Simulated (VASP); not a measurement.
# Gd2SO2 (P-3m1) in VASP: single point with LDA+U

Aim: the single point of Gd2SO2 with LDA+U.

All numbers are computed with VASP 6.6.1; they aren't measurements. Logs are shortened: lines on timing, memory, paths and dates and some standing lists are left out, and cuts for length are marked.

## 1. The cell of the first run

The structure is trigonal, space group P-3m1 (No. 164). Conventional cell: a = 3.874 Å, b = 3.874 Å, c = 6.598 Å, α = 90.00°, β = 90.00°, γ = 120.00°. Within 3.1 Å of Gd (site symmetry 3m) lie 4 O at 2.31 Å and 3 S at 2.90 Å. Within 3.1 Å of O (site symmetry 3m) lie 4 Gd at 2.31 Å and 3 O at 2.82 Å. S (site symmetry -3m) has 6 Gd at 2.90 Å and 6 O at 3.31 Å and 6 S at 3.87 Å within 3.9 Å.

## 2. Single point, LDA+U

File INCAR:

```
SYSTEM = Gd2SO2
PREC = Accurate ; ENCUT = 800
EDIFF = 1E-6 ; ISMEAR = 0
SIGMA = 0.05 ; LREAL = .FALSE.
LASPH = .TRUE. ; NELM = 300
ALGO = All ; ISIF = 2
LWAVE = .FALSE. ; LCHARG = .TRUE.
LMAXMIX = 6 ; LDAU = .TRUE.
LDAUTYPE = 2 ; LDAUL = 3 -1 -1
LDAUU = 6 0 0 ; LDAUJ = 0 0 0
LDAUPRINT = 1 ; GGA = CA
LVHAR = .TRUE. ; NBANDS = 35
GGA_COMPAT = .FALSE. ; ISEARCH = 1
KPAR = 4
```

File KPOINTS:

```
regular mesh
0
G
  6 6 3
  0 0 0
```

File POSCAR:

```
Gd2SO2
1.0
    3.8735225400      0.0000000000      0.0000000000
   -1.9367612700      3.3545689200      0.0000000000
    0.0000000000      0.0000000000      6.5975458700
Gd O S
2 2 1
Direct
    0.3333333333      0.6666666667      0.2800000000
    0.6666666667      0.3333333333      0.7200000000
    0.3333333333      0.6666666667      0.6300000000
    0.6666666667      0.3333333333      0.3700000000
    0.0000000000      0.0000000000      0.0000000000
```

Potentials or basis: VASP PAW PBE potentials, release 64 (Gd, O, S).

On the command line:

```bash
> cat potpaw_PBE.64/Gd/POTCAR potpaw_PBE.64/O/POTCAR potpaw_PBE.64/S/POTCAR > POTCAR
> mpirun -np 4 vasp_std > vasp.out
```

OUTCAR:

```text
SYSTEM = Gd2SO2
   PREC = Accurate
   ENCUT = 800
   EDIFF = 1E-6
   ISMEAR = 0
   LREAL = .FALSE.
   LASPH = .TRUE.
   NELM = 300
   ISIF = 2
   GGA = CA

 ion  position               nearest neighbor table
   1  0.333  0.667  0.280-   3 2.31   4 2.31   4 2.31   4 2.31   5 2.90   5 2.90   5 2.90
   2  0.667  0.333  0.720-   4 2.31   3 2.31   3 2.31   3 2.31   5 2.90   5 2.90   5 2.90
   3  0.333  0.667  0.630-   1 2.31   2 2.31   2 2.31   2 2.31
   4  0.667  0.333  0.370-   2 2.31   1 2.31   1 2.31   1 2.31
   5  0.000  0.000  0.000-   1 2.90   2 2.90   2 2.90   1 2.90   2 2.90   1 2.90

  LATTYP: Found a hexagonal cell.
 ALAT       =     3.8735225400
 C/A-ratio  =     1.7032418947

  Lattice vectors:

 A1 = (   3.8735225400,   0.0000000000,   0.0000000000)
 A2 = (  -1.9367612700,   3.3545689200,   0.0000000000)
 A3 = (   0.0000000000,   0.0000000000,   6.5975458700)

Analysis of symmetry for initial positions (statically):
=====================================================================
 Subroutine PRICEL returns:
 Original cell was already a primitive cell.

 Routine SETGRP: Setting up the symmetry group for a
 hexagonal supercell.

 Subroutine GETGRP returns: Found 12 space group operations
 (whereof 12 operations were pure point group operations)
 out of a pool of 24 trial point group operations.

The static configuration has the point symmetry D_3d.

Analysis of symmetry for dynamics (positions and initial velocities):
=====================================================================
 Subroutine PRICEL returns:
 Original cell was already a primitive cell.

 Routine SETGRP: Setting up the symmetry group for a
 hexagonal supercell.

 Subroutine GETGRP returns: Found 12 space group operations
 (whereof 12 operations were pure point group operations)
 out of a pool of 24 trial point group operations.

The dynamic configuration has the point symmetry D_3d.

 Subroutine INISYM returns: Found 12 space group operations
 (whereof 12 operations are pure point group operations),
 and found     1 'primitive' translations

----------------------------------------------------------------------------------------

                                     Primitive cell

  volume of cell :      85.7285

  direct lattice vectors                    reciprocal lattice vectors
     3.873522540  0.000000000  0.000000000     0.258162948  0.149050448  0.000000000
    -1.936761270  3.354568920  0.000000000     0.000000000  0.298100896  0.000000000
     0.000000000  0.000000000  6.597545870     0.000000000  0.000000000  0.151571512

  length of vectors
     3.873522540  3.873522538  6.597545870     0.298100896  0.298100896  0.151571512

  position of ions in fractional coordinates (direct lattice)
[... 147 lines left out ...]
  o =  0.0090  v =  0.0000  0.7412  0.0000  0.0000  0.6713  0.0000  0.0000  0.0000  0.0000  0.0000  0.0000  0.0000  0.0000  0.0000      0.0000  0.0000  0.0000  0.0000  0.0000  0.0000  0.0000  0.0000  0.0000  0.0000  0.0000  0.0000  0.0000  0.0000
  o =  0.0090  v =  0.0000  0.0000  0.0000  0.0000  0.0000  0.0000  0.0000  0.0000  0.7412  0.0000  0.0000  0.6713  0.0000  0.0000      0.0000  0.0000  0.0000  0.0000  0.0000  0.0000  0.0000  0.0000  0.0000  0.0000  0.0000  0.0000  0.0000  0.0000
  o =  0.0202  v =  0.9138 -0.0000 -0.0000  0.4062 -0.0000 -0.0000  0.0000  0.0000  0.0000  0.0000  0.0000  0.0000  0.0000  0.0000      0.0000  0.0000  0.0000  0.0000  0.0000  0.0000  0.0000  0.0000  0.0000  0.0000  0.0000  0.0000  0.0000  0.0000
  o =  0.0202  v =  0.0000  0.0000  0.0000  0.0000  0.0000  0.0000  0.0000  0.9138 -0.0000 -0.0000  0.4062 -0.0000 -0.0000  0.0000      0.0000  0.0000  0.0000  0.0000  0.0000  0.0000  0.0000  0.0000  0.0000  0.0000  0.0000  0.0000  0.0000  0.0000
  o =  0.5913  v =  0.0000  0.0000  0.0000  0.0000  0.0000  0.0000  0.0000 -0.4062  0.0000 -0.0000  0.9138 -0.0000  0.0000 -0.0000      0.0000  0.0000  0.0000  0.0000  0.0000  0.0000  0.0000  0.0000  0.0000  0.0000  0.0000  0.0000  0.0000  0.0000
  o =  0.5913  v = -0.4062  0.0000 -0.0000  0.9138 -0.0000  0.0000 -0.0000  0.0000  0.0000  0.0000  0.0000  0.0000  0.0000  0.0000      0.0000  0.0000  0.0000  0.0000  0.0000  0.0000  0.0000  0.0000  0.0000  0.0000  0.0000  0.0000  0.0000  0.0000
  o =  0.9860  v =  0.0000  0.0000  0.0000  0.0000  0.0000  0.0000  0.0000  0.0000 -0.0000 -0.7412 -0.0000  0.0000  0.6713  0.0000      0.0000  0.0000  0.0000  0.0000  0.0000  0.0000  0.0000  0.0000  0.0000  0.0000  0.0000  0.0000  0.0000  0.0000
  o =  0.9860  v =  0.0000 -0.0000 -0.7412 -0.0000  0.0000  0.6713  0.0000  0.0000  0.0000  0.0000  0.0000  0.0000  0.0000  0.0000      0.0000  0.0000  0.0000  0.0000  0.0000  0.0000  0.0000  0.0000  0.0000  0.0000  0.0000  0.0000  0.0000  0.0000
  o =  0.9860  v =  0.0000  0.6713 -0.0000 -0.0000 -0.7412  0.0000 -0.0000  0.0000  0.0000  0.0000  0.0000  0.0000  0.0000  0.0000      0.0000  0.0000  0.0000  0.0000  0.0000  0.0000  0.0000  0.0000  0.0000  0.0000  0.0000  0.0000  0.0000  0.0000
  o =  0.9860  v =  0.0000  0.0000  0.0000  0.0000  0.0000  0.0000  0.0000  0.0000  0.6713 -0.0000 -0.0000 -0.7412  0.0000 -0.0000      0.0000  0.0000  0.0000  0.0000  0.0000  0.0000  0.0000  0.0000  0.0000  0.0000  0.0000  0.0000  0.0000  0.0000
  o =  0.9874  v =  0.0000  0.0000  0.0000  0.0000  0.0000  0.0000  0.0000 -0.0000  0.0000  0.0000  0.0000 -0.0000 -0.0000  1.0000      0.0000  0.0000  0.0000  0.0000  0.0000  0.0000  0.0000  0.0000  0.0000  0.0000  0.0000  0.0000  0.0000  0.0000
  o =  0.9874  v = -0.0000  0.0000  0.0000  0.0000 -0.0000 -0.0000  1.0000  0.0000  0.0000  0.0000  0.0000  0.0000  0.0000  0.0000      0.0000  0.0000  0.0000  0.0000  0.0000  0.0000  0.0000  0.0000  0.0000  0.0000  0.0000  0.0000  0.0000  0.0000

atom =   2  type =  1  l = 3

 onsite density matrix

spin component  1

  0.1144  0.0000 -0.0000 -0.2120 -0.0000  0.0000 -0.0000
  0.0000  0.4493  0.0000 -0.0000 -0.4861 -0.0000  0.0000
 -0.0000  0.0000  0.5457  0.0000  0.0000 -0.4861  0.0000
 -0.2120 -0.0000  0.0000  0.4971  0.0000 -0.0000 -0.0000
 -0.0000 -0.4861  0.0000  0.0000  0.5457 -0.0000 -0.0000
  0.0000 -0.0000 -0.4861 -0.0000 -0.0000  0.4493 -0.0000
 -0.0000  0.0000  0.0000 -0.0000 -0.0000 -0.0000  0.9874

spin component  2

  0.1144  0.0000 -0.0000 -0.2120 -0.0000  0.0000 -0.0000
  0.0000  0.4493  0.0000 -0.0000 -0.4861 -0.0000  0.0000
 -0.0000  0.0000  0.5457  0.0000  0.0000 -0.4861  0.0000
 -0.2120 -0.0000  0.0000  0.4971  0.0000 -0.0000 -0.0000
 -0.0000 -0.4861  0.0000  0.0000  0.5457 -0.0000 -0.0000
  0.0000 -0.0000 -0.4861 -0.0000 -0.0000  0.4493 -0.0000
 -0.0000  0.0000  0.0000 -0.0000 -0.0000 -0.0000  0.9874

 occupancies and eigenvectors

  o =  0.0090  v =  0.0000 -0.0000  0.6713  0.0000 -0.0000  0.7412 -0.0000  0.0000  0.0000  0.0000  0.0000  0.0000  0.0000  0.0000      0.0000  0.0000  0.0000  0.0000  0.0000  0.0000  0.0000  0.0000  0.0000  0.0000  0.0000  0.0000  0.0000  0.0000
  o =  0.0090  v =  0.0000  0.0000  0.0000  0.0000  0.0000  0.0000  0.0000  0.0000 -0.0000  0.6713  0.0000 -0.0000  0.7412 -0.0000      0.0000  0.0000  0.0000  0.0000  0.0000  0.0000  0.0000  0.0000  0.0000  0.0000  0.0000  0.0000  0.0000  0.0000
  o =  0.0090  v =  0.0000  0.7412  0.0000  0.0000  0.6713  0.0000  0.0000  0.0000  0.0000  0.0000  0.0000  0.0000  0.0000  0.0000      0.0000  0.0000  0.0000  0.0000  0.0000  0.0000  0.0000  0.0000  0.0000  0.0000  0.0000  0.0000  0.0000  0.0000
  o =  0.0090  v =  0.0000  0.0000  0.0000  0.0000  0.0000  0.0000  0.0000  0.0000  0.7412  0.0000  0.0000  0.6713  0.0000  0.0000      0.0000  0.0000  0.0000  0.0000  0.0000  0.0000  0.0000  0.0000  0.0000  0.0000  0.0000  0.0000  0.0000  0.0000
  o =  0.0202  v =  0.9138 -0.0000 -0.0000  0.4062 -0.0000 -0.0000  0.0000  0.0000  0.0000  0.0000  0.0000  0.0000  0.0000  0.0000      0.0000  0.0000  0.0000  0.0000  0.0000  0.0000  0.0000  0.0000  0.0000  0.0000  0.0000  0.0000  0.0000  0.0000
  o =  0.0202  v =  0.0000  0.0000  0.0000  0.0000  0.0000  0.0000  0.0000  0.9138 -0.0000 -0.0000  0.4062 -0.0000 -0.0000  0.0000      0.0000  0.0000  0.0000  0.0000  0.0000  0.0000  0.0000  0.0000  0.0000  0.0000  0.0000  0.0000  0.0000  0.0000
  o =  0.5913  v =  0.0000  0.0000  0.0000  0.0000  0.0000  0.0000  0.0000 -0.4062  0.0000 -0.0000  0.9138 -0.0000  0.0000 -0.0000      0.0000  0.0000  0.0000  0.0000  0.0000  0.0000  0.0000  0.0000  0.0000  0.0000  0.0000  0.0000  0.0000  0.0000
  o =  0.5913  v = -0.4062  0.0000 -0.0000  0.9138 -0.0000  0.0000 -0.0000  0.0000  0.0000  0.0000  0.0000  0.0000  0.0000  0.0000      0.0000  0.0000  0.0000  0.0000  0.0000  0.0000  0.0000  0.0000  0.0000  0.0000  0.0000  0.0000  0.0000  0.0000
  o =  0.9860  v =  0.0000  0.0000  0.0000  0.0000  0.0000  0.0000  0.0000  0.0000 -0.0000 -0.7412 -0.0000  0.0000  0.6713  0.0000      0.0000  0.0000  0.0000  0.0000  0.0000  0.0000  0.0000  0.0000  0.0000  0.0000  0.0000  0.0000  0.0000  0.0000
  o =  0.9860  v =  0.0000 -0.0000 -0.7412 -0.0000  0.0000  0.6713  0.0000  0.0000  0.0000  0.0000  0.0000  0.0000  0.0000  0.0000      0.0000  0.0000  0.0000  0.0000  0.0000  0.0000  0.0000  0.0000  0.0000  0.0000  0.0000  0.0000  0.0000  0.0000
  o =  0.9860  v =  0.0000  0.6713 -0.0000 -0.0000 -0.7412  0.0000 -0.0000  0.0000  0.0000  0.0000  0.0000  0.0000  0.0000  0.0000      0.0000  0.0000  0.0000  0.0000  0.0000  0.0000  0.0000  0.0000  0.0000  0.0000  0.0000  0.0000  0.0000  0.0000
  o =  0.9860  v =  0.0000  0.0000  0.0000  0.0000  0.0000  0.0000  0.0000  0.0000  0.6713 -0.0000 -0.0000 -0.7412  0.0000 -0.0000      0.0000  0.0000  0.0000  0.0000  0.0000  0.0000  0.0000  0.0000  0.0000  0.0000  0.0000  0.0000  0.0000  0.0000
  o =  0.9874  v =  0.0000  0.0000  0.0000  0.0000  0.0000  0.0000  0.0000 -0.0000  0.0000  0.0000  0.0000 -0.0000 -0.0000  1.0000      0.0000  0.0000  0.0000  0.0000  0.0000  0.0000  0.0000  0.0000  0.0000  0.0000  0.0000  0.0000  0.0000  0.0000
  o =  0.9874  v = -0.0000  0.0000  0.0000  0.0000 -0.0000 -0.0000  1.0000  0.0000  0.0000  0.0000  0.0000  0.0000  0.0000  0.0000      0.0000  0.0000  0.0000  0.0000  0.0000  0.0000  0.0000  0.0000  0.0000  0.0000  0.0000  0.0000  0.0000  0.0000

 number of electron      54.0000000 magnetization

 Free energy of the ion-electron system (eV)
  ---------------------------------------------------
  ext. energy  EPLUGINS =         0.00000000
  ---------------------------------------------------
  free energy    TOTEN  =       -34.69822593 eV

  energy without entropy =      -34.69320906  energy(sigma->0) =      -34.69571749

 E-fermi :   2.3853     XC(G=0): -11.1553

 val. band max:        2.3628670048   @ k =   0.3333   0.3333   0.3333
 cond. band min:       2.4325268475   @ k =   0.3333   0.1667   0.0000
 fundamental gap:      0.0696598428
 Fermi energy:         2.3853112635

 k-point     1 :       0.0000    0.0000    0.0000
  band No.  band energies     occupation
      1     -38.4162      2.00000
      2     -38.3675      2.00000
      3     -17.4952      2.00000
      4     -16.3528      2.00000
      5     -16.3333      2.00000
      6     -16.3333      2.00000
[... 635 lines left out ...]
     34       5.8950      0.00000
     35       6.2210      0.00000

------------------------ aborting loop because EDIFF is reached ----------------------------------------

  FORCE on cell =-STRESS in cart. coord.  units (eV):
  Direction    XX          YY          ZZ          XY          YZ          ZX
  --------------------------------------------------------------------------------------
  -------------------------------------------------------------------------------------
  Total       -2.6904655     -2.6904655     -3.6105141      0.0000000     -0.0000000     -0.0000000
  in kB      -50.2820282    -50.2820282    -67.4767879      0.0000000     -0.0000000     -0.0000000
  external PRESSURE =     -56.0136148 kB  Pullay stress =       0.0000000 kB

 VOLUME and BASIS-vectors are now :
 -----------------------------------------------------------------------------
  energy-cutoff  :      800.00
  volume of cell :       85.73
      direct lattice vectors                 reciprocal lattice vectors
     3.873522540  0.000000000  0.000000000     0.258162948  0.149050448  0.000000000
    -1.936761270  3.354568920  0.000000000     0.000000000  0.298100896  0.000000000
     0.000000000  0.000000000  6.597545870     0.000000000  0.000000000  0.151571512

 POSITION                                       TOTAL-FORCE (eV/Angst)
 -----------------------------------------------------------------------------------
     -0.00000      2.23638      1.84731        -0.000000      0.000000      0.758612
      1.93676      1.11819      4.75023         0.000000      0.000000     -0.758612
     -0.00000      2.23638      4.15645         0.000000      0.000000     -0.258603
      1.93676      1.11819      2.44109        -0.000000      0.000000      0.258603
      0.00000      0.00000      0.00000        -0.000000      0.000000      0.000000
 -----------------------------------------------------------------------------------
    total drift:                                0.000000     -0.000000     -0.000000

  FREE ENERGIE OF THE ION-ELECTRON SYSTEM (eV)
  ---------------------------------------------------
  free  energy   TOTEN  =       -34.6982259260 eV

  energy  without entropy=      -34.6932083046  energy(sigma->0) =      -34.69571712
```

Wall time 81 s (4 MPI ranks of AMD EPYC 9R45 (Zen 5), shared host); peak memory 0.33 GiB.

Results:

```
Free energy            : -34.6982 eV
Pressure               : -5.6 GPa
Largest force          : 0.759 eV/Å
Band gap on the k mesh : zero (bands 27 and 28 overlap by 0.11 eV)
```

Forces on the atoms (eV/Å):
```
Gd   0.000  0.000  0.759
Gd   0.000  0.000 -0.759
O    0.000  0.000 -0.259
O    0.000  0.000  0.259
S    0.000  0.000  0.000
```

Stress tensor (GPa, compression positive):
```
-5.03  0.00  0.00
 0.00 -5.03  0.00
 0.00  0.00 -6.75
```

Eigenvalues of the final occupation matrices:
```csv
site,spin,trace,eigenvalues
site 1 f,1,3.59,0.01 0.01 0.02 0.59 0.99 0.99 0.99
site 1 f,2,3.59,0.01 0.01 0.02 0.59 0.99 0.99 0.99
site 2 f,1,3.59,0.01 0.01 0.02 0.59 0.99 0.99 0.99
site 2 f,2,3.59,0.01 0.01 0.02 0.59 0.99 0.99 0.99
```

Caveat: the cell stands under tension; the PAW data sets were made with another functional, which shifts forces and pressure a little; spin-orbit coupling is left out, which moves the levels of the heavy elements; the run has no spin polarisation; U without spin polarisation on a metal has little footing. Spin polarisation is off, so any magnetic state and its effect on volume and gap are missing.

The gap in the log of VASP goes by the Fermi energy; the results here count the filled bands.